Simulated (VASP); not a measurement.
OSZICAR of a VASP run on NbC:

File OSZICAR:
```
...
DAV:  19    -0.121068345738E+03   -0.14355E-03   -0.44354E-05  1812   0.356E-02    0.741E-03
DAV:  20    -0.121068455665E+03   -0.10993E-03   -0.22149E-05  1572   0.182E-02    0.547E-03
DAV:  21    -0.121068508080E+03   -0.52415E-04   -0.99841E-06  1508   0.129E-02    0.455E-03
DAV:  22    -0.121068518099E+03   -0.10019E-04   -0.25889E-06  1396   0.998E-03    0.301E-03
DAV:  23    -0.121068539677E+03   -0.21578E-04   -0.37118E-06  1428   0.858E-03    0.274E-03
DAV:  24    -0.121068557687E+03   -0.18010E-04   -0.42659E-06  1412   0.659E-03    0.272E-03
DAV:  25    -0.121068566538E+03   -0.88503E-05   -0.83191E-07  1228   0.596E-03
   1 F= -.12106857E+03 E0= -.12107038E+03  d E =-.121069E+03
       N       E                     dE             d eps       ncg     rms          rms(c)
DAV:   1    -0.120334146858E+03    0.73441E+00   -0.16888E+02  2050   0.758E+01    0.368E+00
DAV:   2    -0.121676989641E+03   -0.13428E+01   -0.14986E+01  2354   0.193E+01    0.204E+00
DAV:   3    -0.121713645850E+03   -0.36656E-01   -0.30298E+00  2692   0.841E+00    0.173E+00
DAV:   4    -0.121557954242E+03    0.15569E+00   -0.92114E-01  2820   0.529E+00    0.886E-01
DAV:   5    -0.121555690697E+03    0.22635E-02   -0.14682E-01  2575   0.183E+00    0.497E-01
DAV:   6    -0.121553754242E+03    0.19365E-02   -0.48734E-02  2884   0.128E+00    0.231E-01
DAV:   7    -0.121553395202E+03    0.35904E-03   -0.13317E-02  3084   0.629E-01    0.100E-01
DAV:   8    -0.121553481045E+03   -0.85843E-04   -0.12436E-03  2748   0.200E-01    0.566E-02
DAV:   9    -0.121553513022E+03   -0.31977E-04   -0.29074E-04  2532   0.101E-01    0.197E-02
DAV:  10    -0.121553534417E+03   -0.21395E-04   -0.69848E-05  2260   0.495E-02    0.794E-03
DAV:  11    -0.121553546828E+03   -0.12411E-04   -0.12774E-05  1452   0.218E-02    0.522E-03
DAV:  12    -0.121553554548E+03   -0.77203E-05   -0.35491E-06  1340   0.125E-02
   2 F= -.12155355E+03 E0= -.12155165E+03  d E =-.484988E+00
       N       E                     dE             d eps       ncg     rms          rms(c)
DAV:   1    -0.121552042503E+03    0.15043E-02   -0.96086E-01  2042   0.553E+00    0.217E-01
DAV:   2    -0.121561601197E+03   -0.95587E-02   -0.99255E-02  2444   0.153E+00    0.286E-01
DAV:   3    -0.121557498734E+03    0.41025E-02   -0.30611E-02  2500   0.984E-01    0.122E-01
DAV:   4    -0.121557419750E+03    0.78985E-04   -0.38876E-03  2711   0.304E-01    0.765E-02
DAV:   5    -0.121557395548E+03    0.24202E-04   -0.12142E-03  2660   0.198E-01    0.460E-02
DAV:   6    -0.121557364879E+03    0.30668E-04   -0.27799E-04  2644   0.108E-01    0.105E-02
DAV:   7    -0.121557367485E+03   -0.26059E-05   -0.29162E-05  1820   0.281E-02
   3 F= -.12155737E+03 E0= -.12155566E+03  d E =-.488801E+00
       N       E                     dE             d eps       ncg     rms          rms(c)
DAV:   1    -0.121542859322E+03    0.14506E-01   -0.53693E+00  1950   0.135E+01    0.374E-01
DAV:   2    -0.121574313098E+03   -0.31454E-01   -0.34101E-01  2253   0.329E+00    0.196E-01
DAV:   3    -0.121575482980E+03   -0.11699E-02   -0.18289E-02  2892   0.678E-01    0.171E-01
DAV:   4    -0.121575221194E+03    0.26179E-03   -0.58806E-03  2796   0.404E-01    0.142E-01
DAV:   5    -0.121574927959E+03    0.29323E-03   -0.24957E-03  2484   0.283E-01    0.535E-02
DAV:   6    -0.121574952115E+03   -0.24157E-04   -0.83336E-04  2652   0.166E-01    0.301E-02
DAV:   7    -0.121574927957E+03    0.24158E-04   -0.21311E-04  2588   0.966E-02    0.129E-02
DAV:   8    -0.121574926809E+03    0.11484E-05   -0.38093E-05  1964   0.392E-02
   4 F= -.12157493E+03 E0= -.12157305E+03  d E =-.175593E-01
       N       E                     dE             d eps       ncg     rms          rms(c)
DAV:   1    -0.121570746678E+03    0.41813E-02   -0.10598E+00  1936   0.600E+00    0.159E-01
DAV:   2    -0.121576941382E+03   -0.61947E-02   -0.67046E-02  2322   0.146E+00    0.881E-02
DAV:   3    -0.121577196997E+03   -0.25562E-03   -0.38946E-03  2855   0.307E-01    0.774E-02
DAV:   4    -0.121577114219E+03    0.82779E-04   -0.13632E-03  2716   0.191E-01    0.620E-02
DAV:   5    -0.121577066940E+03    0.47278E-04   -0.47898E-04  2442   0.130E-01    0.189E-02
DAV:   6    -0.121577070532E+03   -0.35919E-05   -0.10195E-04  2420   0.604E-02    0.111E-02
DAV:   7    -0.121577068815E+03    0.17170E-05   -0.27451E-05  1532   0.377E-02
   5 F= -.12157707E+03 E0= -.12157532E+03  d E =-.197013E-01
       N       E                     dE             d eps       ncg     rms          rms(c)
DAV:   1    -0.121577052447E+03    0.18085E-04   -0.52897E-03  2033   0.424E-01    0.111E-02
DAV:   2    -0.121577084372E+03   -0.31925E-04   -0.34116E-04  2324   0.104E-01    0.706E-03
DAV:   3    -0.121577086148E+03   -0.17762E-05   -0.20739E-05  1463   0.247E-02    0.616E-03
DAV:   4    -0.121577085529E+03    0.61964E-06   -0.92427E-06  1156   0.204E-02
   6 F= -.12157709E+03 E0= -.12157535E+03  d E =-.197180E-01
       N       E                     dE             d eps       ncg     rms          rms(c)
DAV:   1    -0.121576349180E+03    0.73697E-03   -0.34569E-01  2053   0.339E+00    0.107E-01
DAV:   2    -0.121578474287E+03   -0.21251E-02   -0.23177E-02  2472   0.790E-01    0.811E-02
DAV:   3    -0.121578480118E+03   -0.58310E-05   -0.34111E-03  2879   0.308E-01    0.731E-02
DAV:   4    -0.121578324873E+03    0.15525E-03   -0.13048E-03  2524   0.183E-01    0.407E-02
DAV:   5    -0.121578334829E+03   -0.99558E-05   -0.23620E-04  2519   0.865E-02    0.252E-02
DAV:   6    -0.121578325890E+03    0.89382E-05   -0.99696E-05  2148   0.637E-02
   7 F= -.12157833E+03 E0= -.12157666E+03  d E =-.124036E-02
       N       E                     dE             d eps       ncg     rms          rms(c)
DAV:   1    -0.121576631801E+03    0.17030E-02   -0.36286E-01  2040   0.348E+00    0.111E-01
DAV:   2    -0.121578841254E+03   -0.22095E-02   -0.24186E-02  2457   0.809E-01    0.812E-02
DAV:   3    -0.121578876804E+03   -0.35551E-04   -0.33325E-03  2863   0.304E-01    0.747E-02
DAV:   4    -0.121578713787E+03    0.16302E-03   -0.14595E-03  2548   0.192E-01    0.420E-02
DAV:   5    -0.121578722664E+03   -0.88772E-05   -0.26873E-04  2548   0.900E-02    0.260E-02
DAV:   6    -0.121578713739E+03    0.89251E-05   -0.10599E-04  2164   0.649E-02    0.850E-03
DAV:   7    -0.121578715385E+03   -0.16459E-05   -0.12850E-05  1250   0.236E-02
   8 F= -.12157872E+03 E0= -.12157714E+03  d E =-.162986E-02
       N       E                     dE             d eps       ncg     rms          rms(c)
DAV:   1    -0.121579114480E+03   -0.40074E-03   -0.11064E-01  1955   0.181E+00    0.532E-02
DAV:   2    -0.121579532343E+03   -0.41786E-03   -0.48761E-03  2372   0.430E-01    0.565E-02
DAV:   3    -0.121579486283E+03    0.46060E-04   -0.16691E-03  2831   0.211E-01    0.379E-02
DAV:   4    -0.121579445040E+03    0.41243E-04   -0.22359E-04  2229   0.759E-02    0.240E-02
DAV:   5    -0.121579445808E+03   -0.76838E-06   -0.39975E-05  1836   0.420E-02
   9 F= -.12157945E+03 E0= -.12157793E+03  d E =-.730424E-03
       N       E                     dE             d eps       ncg     rms          rms(c)
DAV:   1    -0.121577706541E+03    0.17385E-02   -0.99407E-01  1958   0.542E+00    0.162E-01
DAV:   2    -0.121581467154E+03   -0.37606E-02   -0.44061E-02  2375   0.128E+00    0.168E-01
DAV:   3    -0.121581053940E+03    0.41321E-03   -0.15048E-02  2836   0.641E-01    0.114E-01
DAV:   4    -0.121580685308E+03    0.36863E-03   -0.21824E-03  3098   0.232E-01    0.736E-02
DAV:   5    -0.121580671188E+03    0.14120E-04   -0.30756E-04  2367   0.118E-01    0.194E-02
DAV:   6    -0.121580677257E+03   -0.60692E-05   -0.77924E-05  2311   0.513E-02
  10 F= -.12158068E+03 E0= -.12157937E+03  d E =-.196187E-02
       N       E                     dE             d eps       ncg     rms          rms(c)
DAV:   1    -0.121580517415E+03    0.15377E-03   -0.79975E-02  1955   0.154E+00    0.452E-02
DAV:   2    -0.121580823118E+03   -0.30570E-03   -0.35568E-03  2348   0.368E-01    0.485E-02
DAV:   3    -0.121580788614E+03    0.34505E-04   -0.12591E-03  2828   0.181E-01    0.327E-02
DAV:   4    -0.121580759653E+03    0.28960E-04   -0.16070E-04  2021   0.645E-02    0.207E-02
DAV:   5    -0.121580760792E+03   -0.11384E-05   -0.29765E-05  1684   0.357E-02
  11 F= -.12158076E+03 E0= -.12157952E+03  d E =-.204541E-02
       N       E                     dE             d eps       ncg     rms          rms(c)
DAV:   1    -0.121580819007E+03   -0.59354E-04   -0.12223E-01  1886   0.198E+00    0.546E-02
DAV:   2    -0.121581433480E+03   -0.61447E-03   -0.69278E-03  2164   0.487E-01    0.542E-02
DAV:   3    -0.121581396567E+03    0.36914E-04   -0.21916E-03  2796   0.234E-01    0.373E-02
DAV:   4    -0.121581346586E+03    0.49981E-04   -0.27240E-04  2554   0.867E-02    0.207E-02
DAV:   5    -0.121581348234E+03   -0.16473E-05   -0.55044E-05  1924   0.467E-02
  12 F= -.12158135E+03 E0= -.12158010E+03  d E =-.587442E-03
       N       E                     dE             d eps       ncg     rms          rms(c)
DAV:   1    -0.121579978416E+03    0.13682E-02   -0.40191E-01  1886   0.358E+00    0.101E-01
DAV:   2    -0.121581989944E+03   -0.20115E-02   -0.22799E-02  2154   0.883E-01    0.976E-02
DAV:   3    -0.121581884483E+03    0.10546E-03   -0.73503E-03  2796   0.431E-01    0.684E-02
DAV:   4    -0.121581709052E+03    0.17543E-03   -0.95586E-04  2970   0.163E-01    0.365E-02
DAV:   5    -0.121581712836E+03   -0.37838E-05   -0.17197E-04  2388   0.794E-02    0.195E-02
DAV:   6    -0.121581707215E+03    0.56211E-05   -0.82370E-05  1980   0.564E-02
  13 F= -.12158171E+03 E0= -.12158040E+03  d E =-.946423E-03
```

Task: Which electronic solver shows in the log?

Result: It is blocked Davidson (ALGO = Normal, or the opening steps of other solvers). The INCAR had ALGO = Normal.

Task: Can the final energy be trusted as converged?

Result: Self-consistency was reached. It stopped with EDIFF = 1E-5, NELM = 100, NSW = 50 and EDIFFG = -0.03 after 13 ionic steps (PBE GGA, plane waves, VASP's PBE PAW potentials (set 64)).

The cell is a thin slab with vacuum, built from NbC (rock salt): (100) face.
